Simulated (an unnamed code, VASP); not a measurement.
# AlN in two plane-wave programs

One calculation is typed for both programs; each brings its own data sets. How far apart do they land? Of the first pair: The structure shown is the start of the unnamed-code relaxation below; VASP solves that cell, so the two are compared at the walk's first step.

Method: plane waves, with VASP 6.6.1 beside it; PBEsol, in the unnamed code.

## Step 1: Set-up

Symmetry: P6_3mc, No. 186, hexagonal system. Conventional cell: a = 3.220 Å, b = 3.220 Å, c = 4.919 Å, α = 90.00°, β = 90.00°, γ = 120.00°. Nearest to Al lie 4 N at 1.88 to 1.95 Å. Nearest to N lie 4 Al at 1.88 to 1.95 Å. Farther neighbours and most contacts between anions are not listed.

Coordinates:

```
Al N
1.0
     3.22000    0.00000    0.00000
    -1.61000    2.78860    0.00000
     0.00000    0.00000    4.91896
Al N
2 2
Cartesian
  0.0000 1.8591 0.0000
  1.6100 0.9295 2.4595
  0.0000 1.8591 1.8790
  1.6100 0.9295 4.3385
```

## Step 2: unnamed code: relaxation, PBEsol

The unnamed code runs on its default PAW (the set named soft_2) files.

The two programs are compared at the cell with which this relaxation starts, whose forces are those of its first step.

input.yaml reads:

```yaml
crystal:
  lattice:
    - [3.22, 0.0, 0.0]
    - [-1.61, 2.7886018002, 0.0]
    - [0.0, 0.0, 4.9189584665]
  atoms:
    - { symbol: Al, position: [0.3333333333, 0.6666666667, 0.0] }
    - { symbol: "N", position: [0.3333333333, 0.6666666667, 0.382] }
    - { symbol: Al, position: [0.6666666667, 0.3333333333, 0.5] }
    - { symbol: "N", position: [0.6666666667, 0.3333333333, 0.882] }
kpoints:
  mp_grid: { grid: [8, 8, 6] }
scf:
  occupations: { method: fixed }
  max_iter: 120
hamiltonian:
  xc: pbesol
output: {}
relax:
  f_tol: 0.01
  max_steps: 40
  cell: { fix: [a, b, angles] }
```

Launch:

```bash
$ dft run input.yaml --threads 8 --pin off --max-ram 16384MiB --backend cpu --events-out ev --progress --plain --runs-dir out
```

Numbers of over 12 decimals in the logs are rounded to 6 here.

The log of the run:

```text
Engine: dft, x86_64-unknown-linux-gnu
Pseudopotentials: kind: paw
Pseudopotential: Al, paw, valence charge 3, recommended cutoff 420 eV (normal), Al.paw
Pseudopotential: N, paw, valence charge 5, recommended cutoff 420 eV (normal), N.paw
Functional definition: PBEsol
  exchange = pbesol_x
  correlation = pbesol_c
Crystal: 4 atoms, lattice volume = 44.169 Å³
Basis set: ecut = 420 eV, 881 PW (Γ), exchange–correlation on 48×48×72 points (8 copies of the dense FFT grid, shifted against one another)
Bands: 12, of which v1, the nominal top of the filled ones, is band 8 counted from 1 (7 counted from 0)
Symmetry: 12 space group operations
Space group: P63mc (ITA 186), of the structure as read, at distance tolerance 3.5e-5 Å
k-points: 40 of 384 (time reversal used)
Non-local potential: Al, projectors of the file, l = 0: 2, l = 1: 2, l = 2: 1
Non-local potential: N, projectors of the file, l = 0: 2, l = 1: 2, l = 2: 1
PAW form: soft (Blöchl's): semilocal exchange-correlation on the pseudo side does not see the compensation charge
PAW frozen core: Al, regenerated for the run's functional, and the local potential with it (the file was generated under x = pbe(κ = 0.804, μ = 0.219515), c = pbe(β = 0.066725))
PAW frozen core: N, regenerated for the run's functional, and the local potential with it (the file was generated under x = pbe(κ = 0.804, μ = 0.219515), c = pbe(β = 0.066725))
PAW one-centre angular grid: Al, 110 points (default); XC on 64 Gauss nodes
PAW one-centre angular grid: N, 110 points (default); XC on 64 Gauss nodes
Initial density: superposition of atomic densities (neutral atoms: chi_scale 0, normalization atom), corrected by the library's trained network
Initial wavefunctions: pseudopotential atomic-orbital guess
Functional: x = pbesol(κ = 0.804, μ = 0.123457), c = pbesol(β = 0.046)
SCF iter   1: F=—  HF=-1811.782848 eV  |F-HF|=—  |Δ(HF+E_count)|=         —  Δρ=1.01e-2  dr2=4.85e-2  ethr=1.77e-3  ⟨swp⟩=5.0  Hψ=2656  notcnv=0  defer=67
preconditioner: auto → none  [insulator: Δε(μ)=3.443 eV  Ē_g=12.503 eV  n_scr=8 (ndim 8)  ℏωp=22.3 eV  f_vac=0.000  ε∞_Penn≈4.2]
SCF iter   2: F=—  HF=-1811.771488 eV  |F-HF|=—  |Δ(HF+E_count)|=   1.14e-2  Δρ=4.61e-3  dr2=7.56e-3  ethr=3.03e-4  ⟨swp⟩=2.5  Hψ=1147  notcnv=0  defer=80
SCF iter   3: F=—  HF=-1811.769195 eV  |F-HF|=—  |Δ(HF+E_count)|=   2.29e-3  Δρ=6.18e-4  dr2=9.47e-5  ethr=4.73e-5  ⟨swp⟩=2.0  Hψ=801  notcnv=0  defer=80
SCF iter   4: F=—  HF=-1811.769036 eV  |F-HF|=—  |Δ(HF+E_count)|=   1.59e-4  Δρ=5.91e-5  dr2=5.77e-7  ethr=5.92e-7  ⟨swp⟩=2.3  Hψ=807  notcnv=0  defer=28
iter 5 did not close the SCF: its close was put off for the readings that it lacked (scf_convergence_deferred on its scf_iter line)
SCF iter   5: F=-1811.769036 eV  HF=-1811.769036 eV  |F-HF|=7.58e-9  |Δ(HF+E_count)|=   2.66e-7  Δρ=9.38e-6  dr2=1.58e-8  ethr=3.61e-9  ⟨swp⟩=2.0  Hψ=767  notcnv=0  defer=29
SCF iter   6: F=-1811.769036 eV  HF=-1811.769036 eV  |F-HF|=7.03e-11  |Δ(HF+E_count)|=   8.74e-9  Δρ=7.03e-7  dr2=6.29e-11  ethr=9.86e-11  ⟨swp⟩=1.4  Hψ=1448  notcnv=0
SCF 1 converged in 6 iterations: F = -1811.769036 eV  dr2 = 6.29e-11
  greatest PAW one-centre occupation: 0.783 electrons in one spin orbital (limit 2), on the N atom at site 3 (counted from 0), in its partial waves of l = 0
relax step   1: F+E_penalty+E_count = -1811.76903607 eV  Δ(F+E_penalty+E_count) = +0.000e0 eV  max|allowed force component| = 4.832e-1 eV/Å  Δτ_max = 0.0000 Å  P = -9.641 GPa  Ω = 44.169 Å³  fix = [a, b, alpha, beta, gamma]  reactions: a -15.180, b -15.180 GPa  (6 SCF iters, dr2 threshold 1.00e-7 eV, accepted)
[...]
relax step   5: F+E_penalty+E_count = -1811.79282324 eV  Δ(F+E_penalty+E_count) = -1.197e-4 eV  max|allowed force component| = 4.140e-4 eV/Å  Δτ_max = 0.0005 Å  P = -8.829 GPa  Ω = 43.725 Å³  energy of the carried Pulay correction = +1.352e-3 eV  fix = [a, b, alpha, beta, gamma]  reactions: a -13.235, b -13.235 GPa  (4 SCF iters, dr2 threshold 9.27e-8 eV, accepted)
[...]
relax step   6: F+E_penalty+E_count = -1811.79140902 eV  Δ(F+E_penalty+E_count) = +1.414e-3 eV  max|allowed force component| = 4.587e-4 eV/Å  Δτ_max = 0.0000 Å  P = -8.880 GPa  Ω = 43.725 Å³  fix = [a, b, alpha, beta, gamma]  reactions: a -13.269, b -13.269 GPa  stress off target by 1.02e-1 GPa on what of the cell is left free  SCF on the basis re-selected at this cell (its energy is not comparable with the rows above)  (5 SCF iters)
[...]
relax step   7: F+E_penalty+E_count = -1811.79147154 eV  Δ(F+E_penalty+E_count) = -6.252e-5 eV  max|allowed force component| = 2.343e-5 eV/Å  Δτ_max = 0.0003 Å  P = -8.820 GPa  Ω = 43.707 Å³  energy of the carried Pulay correction = +5.651e-5 eV  fix = [a, b, alpha, beta, gamma]  reactions: a -13.230, b -13.230 GPa  (4 SCF iters, dr2 threshold 2.60e-8 eV, accepted)
[...]
relax step   8: F+E_penalty+E_count = -1811.79142295 eV  Δ(F+E_penalty+E_count) = +4.859e-5 eV  max|allowed force component| = 6.578e-6 eV/Å  Δτ_max = 0.0000 Å  P = -8.821 GPa  Ω = 43.707 Å³  fix = [a, b, alpha, beta, gamma]  reactions: a -13.230, b -13.230 GPa  stress off target by 3.38e-3 GPa on what of the cell is left free  SCF on the basis re-selected at this cell (its energy is not comparable with the rows above)  (5 SCF iters)
basis re-selected at this cell: Δ(F+E_penalty+E_count) = +4.859e-5 eV, ΔP = -0.001 GPa vs the last step (what re-selecting the basis moved, of the pressure what is left beyond the Pulay correction that the steps carried, after the strain that the cell walked since its last selection, with what the two solves' SCF thresholds leave and, on support functions, any second-order correction that the steps lacked; it is no m [...]
SCF converged after 5 iterations
Free energy (F): -1811.791423 eV
Harris-Foulkes:  -1811.791423 eV  (|F-HF|=2.27e-13)
Internal energy: -1811.791423 eV  (E = F + TS)
E sigma→0 (E₀):  -1811.791423 eV
Fermi energy:    6.906615 eV
--- Per-component energies (eV) ---
  E_band       = 22.994909
  E_kinetic    = 313.589845
  E_local      = -454.378963  (includes V_loc(G=0)·N_el)
  E_nonlocal   = 110.298691
  E_hartree    = 156.412159
  E_xc         = -200.211114
  E_vxc        = -213.457893  (∫ρ·V_xc dr)
  E_paw        = -1154.790870  (= ΣΔE_a)
  E_vpaw       = -45.881273  (= ΣTr[D̂ρ^β])
  E_aug_tail   = 0.000189  (compensation charges beyond the density's cutoff)
  E_ewald      = -582.805836
  E_core_change = 0.094476  (= ΣΔE_core)
  E_smearing   = -0.000000  (= −TS)
  E_closure    = 0.000000  (closes the sum)
  Σ components = -1811.791423   (vs F -1811.791423, Δ=0.00e0)
--- Forces (eV/Å), atoms counted from 1 ---
  atom   1  Al     0.00000000    -0.00000000     0.00000740
  atom   2  N     -0.00000000     0.00000000    -0.00000575
  atom   3  Al     0.00000000     0.00000000     0.00000740
  atom   4  N      0.00000000    -0.00000000    -0.00000575
  max |Σ_I F_I| component: 3.31e-6 eV/Å
--- Stress (GPa, compression-positive) ---
      -13.229752       0.000000       0.000000
        0.000000     -13.229752       0.000000
        0.000000       0.000000      -0.003382
  P = ⅓ Tr σ = -8.8210 GPa (-88.210 kbar)
--- Relaxed structure (6 steps of the walk, 6 accepted, 2 SCFs on fresh bases) ---
  F+E_penalty+E_count = -1811.79142295 eV   max|allowed force component| = 6.578e-6 eV/Å   (the final SCF, on the basis selected at the relaxed cell)
  cell:  # Å, volume = 43.7071 Å³
    - [3.220000, 0, 0.0]
    - [-1.610000, 2.788602, 0.0]
    - [0.0, 0.0, 4.867537]
  atoms:
    - { symbol: Al, position: [0.333333, 0.666667, -0.00542805] }
    - { symbol: N, position: [0.333333, 0.666667, 0.387428] }
    - { symbol: Al, position: [0.666667, 0.333333, 0.494572] }
    - { symbol: N, position: [0.666667, 0.333333, 0.887428] }
```

Wall time 5.2 s (8 threads of Intel Xeon at 2.70GHz, shared host); peak memory 0.4 GiB.

## Step 3: VASP: single point, PBEsol, start cell, pair 1

The same cell, functional and mesh now go to VASP, with its own data sets.

Lines of VASP's logs that name or quote its potential files are left out.

INCAR reads:

```
SYSTEM = AlN
PREC = Accurate
ENCUT = 520
EDIFF = 1E-06
NELM = 120
ISMEAR = 0
SIGMA = 0.01
LREAL = .FALSE.
ALGO = Normal
GGA = PS
NBANDS = 14
LORBIT = 11
LWAVE = .FALSE.
LCHARG = .FALSE.
ISIF = 2
LASPH = .TRUE.
GGA_COMPAT = .FALSE.
EFERMI = MIDGAP
```

POSCAR reads:

```
AlN
1.0
    3.2200000000      0.0000000000      0.0000000000
   -1.6100000000      2.7886020000      0.0000000000
    0.0000000000      0.0000000000      4.9189580000
Al N
2 2
Direct
    0.3333333333      0.6666666667      0.0000000000
    0.6666666667      0.3333333333      0.5000000000
    0.3333333333      0.6666666667      0.3820000089
    0.6666666667      0.3333333333      0.8820000089
```

KPOINTS reads:

```
Automatic mesh
0
Gamma
8 8 6
0 0 0
```

The projector-augmented-wave data sets are Al and N (PBE family, release 64).

Launch:

```bash
$ mpirun -np 1 vasp_std
```

The log of the run:

```text
[banner, memory and clock lines left out]
running    1 mpi-ranks, on    1 nodes
 distrk:  each k-point on    1 cores,    1 groups
 distr:  one band on    1 cores,    1 groups

 POSCAR found type information on POSCAR AlN
 POSCAR found :  2 types and       4 ions
|                                                                             |
|               ----> ADVICE to this user running VASP <----                  |
|                                                                             |
|     You enforced a specific xc type in the INCAR file but a different       |
|     [... a line on the potential file left out ...]
|     I HOPE YOU KNOW WHAT YOU ARE DOING!                                     |
|                                                                             |

 LDA part: xc-table for (Slater+PW92), standard interpolation
 POSCAR, INCAR and KPOINTS ok, starting setup
 FFT: planning ... GRIDC
 FFT: planning ... GRID_SOFT
 FFT: planning ... GRID
 WAVECAR not read
 entering main loop
       N       E                     dE             d eps       ncg     rms          rms(c)
DAV:   1     0.430923986241E+02    0.43092E+02   -0.72337E+03  1120   0.101E+03
DAV:   2    -0.315587560076E+02   -0.74651E+02   -0.68735E+02  1600   0.197E+02
DAV:   3    -0.354114836161E+02   -0.38527E+01   -0.38368E+01  1510   0.464E+01
DAV:   4    -0.354397781604E+02   -0.28295E-01   -0.28291E-01  1258   0.468E+00
DAV:   5    -0.354401379498E+02   -0.35979E-03   -0.35976E-03  1516   0.535E-01    0.113E+01
DAV:   6    -0.312134457258E+02    0.42267E+01   -0.12085E+01  1378   0.252E+01    0.412E+00
DAV:   7    -0.312023083689E+02    0.11137E-01   -0.60619E-01  1210   0.558E+00    0.280E+00
DAV:   8    -0.311694986063E+02    0.32810E-01   -0.88450E-02  1366   0.273E+00    0.579E-01
DAV:   9    -0.311638853429E+02    0.56133E-02   -0.18340E-02  1486   0.992E-01    0.258E-01
DAV:  10    -0.311642968926E+02   -0.41155E-03   -0.18671E-03  1264   0.300E-01    0.158E-01
DAV:  11    -0.311642008473E+02    0.96045E-04   -0.21296E-04  1396   0.113E-01    0.305E-02
DAV:  12    -0.311642014664E+02   -0.61913E-06   -0.75554E-06  1402   0.247E-02
   1 F= -.31164201E+02 E0= -.31164201E+02  d E =0.000000E+00
```

(Part 1 of 2 ends here.)

[Lines on the potential files, build, host, timing and source positions are cut from VASP's logs without a mark.]

[Logs are printed without paths, hosts, clocks, repeated set-up lines and the standing remarks that a program may print on its own settings, such as how far it seeks lower states.]

[Hosts, paths, dates, database ids (printed as entryN), source tags and the programs' standing remarks are cut or masked in the printed files.]

[VASP runs that did not converge can be left out without a line of their own.]
